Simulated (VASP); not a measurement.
Computed with PBEsol GGA, VASP's PBE PAW potentials (set 64) (plane waves; VASP 6.6.1).

A VASP calculation is set up with these files.

KPOINTS:
```
Automatic mesh
0
Gamma
6 10 1
0 0 0
```

### INCAR
```
# general
SYSTEM   =  Zn(100) slab
PREC     =  Normal
ENCUT    =  400
LREAL    =  F
LASPH    =  T

# electronic loop
EDIFF    =  1E-5
NELM     =  100
NELMIN   =  4
ALGO     =  Normal
LMAXMIX  =  4

# smearing
ISMEAR   =  1
SIGMA    =  0.1

# functional
GGA      =  PS

# ions
IBRION   =  2
NSW      =  50
ISIF     =  2
EDIFFG   =  -0.03

# output
LWAVE    =  T
LCHARG   =  F

# other
LDIPOL   =  T
IDIPOL   =  3
DIPOL    =  0.5 0.5 0.5
```

### POSCAR
```
Zn(100) slab
1
    4.6498211730     0.0000000000     0.0000000000
    0.0000000000     2.6436575180     0.0000000000
    0.0000000000     0.0000000000    24.0657421240
Zn
8
Direct
  0.2500000000   0.5000000000   0.3731540000
  0.7500000000   0.0000000000   0.3414430000
  0.2500000000   0.0000000000   0.4682890000
  0.7500000000   0.5000000000   0.4365770000
  0.2500000000   0.5000000000   0.5634230000
  0.7500000000   0.0000000000   0.5317110000
  0.2500000000   0.0000000000   0.6585570000
  0.7500000000   0.5000000000   0.6268460000
```

POTCAR, in this order: Zn (PBE.64 set). Program: vasp_std.

Output

OSZICAR:
```
...
   3 F= -.11429211E+02 E0= -.11429067E+02  d E =-.125773E+00
       N       E                     dE             d eps       ncg     rms          rms(c)
DAV:   1    -0.112687023516E+02    0.16051E+00   -0.35839E+02  2782   0.989E+01    0.133E+00
DAV:   2    -0.115337894217E+02   -0.26509E+00   -0.27996E+00  2998   0.165E+01    0.131E+00
DAV:   3    -0.115388202137E+02   -0.50308E-02   -0.23370E-01  2964   0.940E+00    0.579E-01
DAV:   4    -0.115398829685E+02   -0.10628E-02   -0.20349E-02  2998   0.102E+00    0.485E-01
DAV:   5    -0.115382975670E+02    0.15854E-02   -0.34811E-03  3119   0.167E+00    0.123E-01
DAV:   6    -0.115383138737E+02   -0.16307E-04   -0.17718E-03  3542   0.692E-01    0.312E-02
DAV:   7    -0.115383579771E+02   -0.44103E-04   -0.52668E-04  2803   0.248E-01    0.347E-02
DAV:   8    -0.115383539326E+02    0.40445E-05   -0.32345E-05  2469   0.119E-01
   4 F= -.11538354E+02 E0= -.11537913E+02  d E =-.234916E+00
       N       E                     dE             d eps       ncg     rms          rms(c)
DAV:   1    -0.705937361240E+01    0.44790E+01   -0.19878E+03  2754   0.297E+02    0.677E+00
DAV:   2    -0.115391938165E+02   -0.44798E+01   -0.46822E+01  2970   0.582E+01    0.431E+00
DAV:   3    -0.115674080588E+02   -0.28214E-01   -0.21300E+00  2947   0.261E+01    0.254E+00
DAV:   4    -0.115785154131E+02   -0.11107E-01   -0.22520E-01  2946   0.546E+00    0.206E+00
DAV:   5    -0.115733796223E+02    0.51358E-02   -0.63569E-02  3001   0.321E+00    0.115E+00
DAV:   6    -0.115712095480E+02    0.21701E-02   -0.99727E-03  2951   0.164E+00    0.463E-01
DAV:   7    -0.115708513855E+02    0.35816E-03   -0.28456E-03  3596   0.103E+00    0.110E-01
DAV:   8    -0.115708878164E+02   -0.36431E-04   -0.11007E-03  3456   0.430E-01    0.451E-02
DAV:   9    -0.115709309363E+02   -0.43120E-04   -0.50796E-04  2867   0.209E-01    0.400E-02
DAV:  10    -0.115709390292E+02   -0.80929E-05   -0.38367E-05  2723   0.109E-01
   5 F= -.11570939E+02 E0= -.11569934E+02  d E =-.267501E+00
       N       E                     dE             d eps       ncg     rms          rms(c)
DAV:   1    -0.115608022314E+02    0.10129E-01   -0.13132E+02  2756   0.565E+01    0.711E-01
DAV:   2    -0.116233729641E+02   -0.62571E-01   -0.67037E-01  3039   0.805E+00    0.675E-01
DAV:   3    -0.116247018632E+02   -0.13289E-02   -0.60161E-02  2939   0.479E+00    0.307E-01
DAV:   4    -0.116246598711E+02    0.41992E-04   -0.55088E-03  3055   0.652E-01    0.212E-01
DAV:   5    -0.116244501526E+02    0.20972E-03   -0.15447E-03  3081   0.101E+00    0.345E-02
DAV:   6    -0.116245105881E+02   -0.60436E-04   -0.49215E-04  2878   0.225E-01    0.195E-02
DAV:   7    -0.116245164347E+02   -0.58466E-05   -0.68933E-05  2789   0.120E-01
   6 F= -.11624516E+02 E0= -.11622999E+02  d E =-.535774E-01
       N       E                     dE             d eps       ncg     rms          rms(c)
DAV:   1    -0.116190863510E+02    0.54242E-02   -0.36982E+01  2756   0.291E+01    0.281E-01
DAV:   2    -0.116307543815E+02   -0.11668E-01   -0.12309E-01  3025   0.300E+00    0.267E-01
DAV:   3    -0.116307985837E+02   -0.44202E-04   -0.78011E-03  3024   0.172E+00    0.135E-01
DAV:   4    -0.116307453146E+02    0.53269E-04   -0.83634E-04  3043   0.358E-01    0.844E-02
DAV:   5    -0.116307782403E+02   -0.32926E-04   -0.41764E-04  2963   0.380E-01    0.134E-02
DAV:   6    -0.116307875499E+02   -0.93096E-05   -0.86180E-05  2893   0.945E-02
   7 F= -.11630788E+02 E0= -.11629096E+02  d E =-.598485E-01
       N       E                     dE             d eps       ncg     rms          rms(c)
DAV:   1    -0.116407241354E+02   -0.99459E-02   -0.10597E+01  2744   0.147E+01    0.154E-01
DAV:   2    -0.116440994418E+02   -0.33753E-02   -0.33631E-02  3009   0.113E+00    0.928E-02
DAV:   3    -0.116441485068E+02   -0.49065E-04   -0.11824E-03  2992   0.718E-01    0.555E-02
DAV:   4    -0.116441852874E+02   -0.36781E-04   -0.14659E-04  2946   0.248E-01    0.240E-02
DAV:   5    -0.116442045228E+02   -0.19235E-04   -0.47638E-05  2744   0.638E-02    0.518E-03
DAV:   6    -0.116442060990E+02   -0.15762E-05   -0.17037E-05  1644   0.651E-02
   8 F= -.11644206E+02 E0= -.11643184E+02  d E =-.134185E-01
       N       E                     dE             d eps       ncg     rms          rms(c)
DAV:   1    -0.116397520246E+02    0.44525E-02   -0.47210E+01  2746   0.315E+01    0.435E-01
DAV:   2    -0.116606806114E+02   -0.20929E-01   -0.21166E-01  3009   0.317E+00    0.254E-01
DAV:   3    -0.116608199079E+02   -0.13930E-03   -0.10273E-02  2996   0.199E+00    0.123E-01
DAV:   4    -0.116608818703E+02   -0.61962E-04   -0.13057E-03  3005   0.713E-01    0.704E-02
DAV:   5    -0.116609906809E+02   -0.10881E-03   -0.44054E-04  2853   0.211E-01    0.276E-02
DAV:   6    -0.116609998710E+02   -0.91901E-05   -0.90897E-05  2916   0.191E-01
   9 F= -.11661000E+02 E0= -.11660446E+02  d E =-.302123E-01
       N       E                     dE             d eps       ncg     rms          rms(c)
DAV:   1    -0.116604215776E+02    0.56910E-03   -0.62484E+00  2741   0.113E+01    0.113E-01
DAV:   2    -0.116622931923E+02   -0.18716E-02   -0.19096E-02  2973   0.824E-01    0.760E-02
DAV:   3    -0.116623171454E+02   -0.23953E-04   -0.58135E-04  3075   0.520E-01    0.452E-02
DAV:   4    -0.116623413511E+02   -0.24206E-04   -0.86263E-05  2886   0.215E-01    0.152E-02
DAV:   5    -0.116623565730E+02   -0.15222E-04   -0.25677E-05  2051   0.710E-02    0.555E-03
DAV:   6    -0.116623634150E+02   -0.68420E-05   -0.16267E-05  1582   0.566E-02
  10 F= -.11662363E+02 E0= -.11662043E+02  d E =-.315759E-01
       N       E                     dE             d eps       ncg     rms          rms(c)
DAV:   1    -0.116605893663E+02    0.17672E-02   -0.26114E+01  2742   0.245E+01    0.268E-01
DAV:   2    -0.116691165375E+02   -0.85272E-02   -0.85773E-02  2939   0.192E+00    0.146E-01
DAV:   3    -0.116690716371E+02    0.44900E-04   -0.16625E-03  3027   0.753E-01    0.917E-02
DAV:   4    -0.116690851428E+02   -0.13506E-04   -0.45985E-04  2984   0.467E-01    0.334E-02
DAV:   5    -0.116691010131E+02   -0.15870E-04   -0.16278E-04  2891   0.187E-01    0.109E-02
DAV:   6    -0.116691052167E+02   -0.42036E-05   -0.25870E-05  1773   0.572E-02
  11 F= -.11669105E+02 E0= -.11669355E+02  d E =-.674180E-02
       N       E                     dE             d eps       ncg     rms          rms(c)
DAV:   1    -0.116690992205E+02    0.17926E-05   -0.81622E-02  2744   0.136E+00    0.147E-02
DAV:   2    -0.116691252269E+02   -0.26006E-04   -0.23640E-04  2965   0.105E-01    0.986E-03
DAV:   3    -0.116691268808E+02   -0.16539E-05   -0.72250E-06  1590   0.512E-02    0.614E-03
DAV:   4    -0.116691301084E+02   -0.32276E-05   -0.18165E-06  1541   0.249E-02
  12 F= -.11669130E+02 E0= -.11669361E+02  d E =-.676669E-02
       N       E                     dE             d eps       ncg     rms          rms(c)
DAV:   1    -0.116691298320E+02   -0.29512E-05   -0.92366E-03  2766   0.457E-01    0.472E-03
DAV:   2    -0.116691333197E+02   -0.34877E-05   -0.24312E-05  2124   0.340E-02    0.337E-03
DAV:   3    -0.116691341763E+02   -0.85656E-06   -0.17137E-06  1518   0.187E-02    0.217E-03
DAV:   4    -0.116691353047E+02   -0.11285E-05   -0.57261E-07  1544   0.137E-02
  13 F= -.11669135E+02 E0= -.11669372E+02  d E =-.677189E-02
       N       E                     dE             d eps       ncg     rms          rms(c)
DAV:   1    -0.116695280798E+02   -0.39390E-03   -0.13731E+00  2751   0.529E+00    0.488E-02
DAV:   2    -0.116699300070E+02   -0.40193E-03   -0.40251E-03  2995   0.470E-01    0.507E-02
DAV:   3    -0.116699465231E+02   -0.16516E-04   -0.31319E-04  2944   0.288E-01    0.259E-02
DAV:   4    -0.116699540889E+02   -0.75658E-05   -0.18283E-05  1898   0.638E-02
  14 F= -.11669954E+02 E0= -.11670209E+02  d E =-.818784E-03
```

**OUTCAR**
```
------------------------ aborting loop because EDIFF is reached ----------------------------------------
  FORCE on cell =-STRESS in cart. coord.  units (eV):
  Direction    XX          YY          ZZ          XY          YZ          ZX
  --------------------------------------------------------------------------------------
  Total       -4.8588549     -4.3654540     -0.4940581      0.0000000      0.0000000     -0.0000000
  in kB      -26.3150264    -23.6428209     -2.6757645      0.0000000      0.0000000     -0.0000000
  external PRESSURE =     -17.5445373 kB  Pullay stress =       0.0000000 kB
  volume of cell :      295.83
      direct lattice vectors                 reciprocal lattice vectors
     4.649821173  0.000000000  0.000000000     0.215062034  0.000000000  0.000000000
     0.000000000  2.643657518  0.000000000     0.000000000  0.378263823  0.000000000
     0.000000000  0.000000000 24.065742124     0.000000000  0.000000000  0.041552843
 POSITION                                       TOTAL-FORCE (eV/Angst)
 -----------------------------------------------------------------------------------
      1.16246      1.32183      8.50870         0.000000      0.000000     -0.009872
      3.48737      0.00000      8.47238         0.000000      0.000000      0.010682
      1.16246      0.00000     10.87891        -0.000000     -0.000000     -0.006023
      3.48737      1.32183     10.84376         0.000000      0.000000      0.000351
      1.16246      1.32183     13.22199        -0.000000     -0.000000     -0.000351
      3.48737      0.00000     13.18683         0.000000      0.000000      0.006023
      1.16246      0.00000     15.59336        -0.000000     -0.000000     -0.010682
      3.48737      1.32183     15.55704         0.000000      0.000000      0.009872
 -----------------------------------------------------------------------------------
    total drift:                                0.000000      0.000000     -0.000000
  FREE ENERGIE OF THE ION-ELECTRON SYSTEM (eV)
  ---------------------------------------------------
  free  energy   TOTEN  =       -11.6699540889 eV

  energy  without entropy=      -11.6707175726  energy(sigma->0) =      -11.67020858

 reached required accuracy - stopping structural energy minimisation
```
(Selected blocks of OUTCAR.)

### CONTCAR
```
Zn(100) slab
   1.00000000000000
     4.6498211730000003    0.0000000000000000    0.0000000000000000
     0.0000000000000000    2.6436575179999999    0.0000000000000000
     0.0000000000000000    0.0000000000000000   24.0657421239999998
  Zn
     8
Direct
     0.2500000000000000    0.5000000000000000    0.3535608510952549
     0.7500000000000000    0.0000000000000000    0.3520515147951790
     0.2500000000000000    0.0000000000000000    0.4520496443078773
     0.7500000000000000    0.5000000000000000    0.4505888712945965
     0.2500000000000000    0.5000000000000000    0.5494111287054035
     0.7500000000000000    0.0000000000000000    0.5479503556921225
     0.2500000000000000    0.0000000000000000    0.6479484852048208
     0.7500000000000000    0.5000000000000000    0.6464391489047452
```

The cell is a thin slab with vacuum, built from Zn (hcp): (100) face. In the relaxation, at fixed cell, the slab leaves the hcp stacking: its eight atomic planes merge in pairs into four nearly flat layers. The final energy is therefore that of a reconstructed thin film, not of a bulk-like Zn(100) surface.
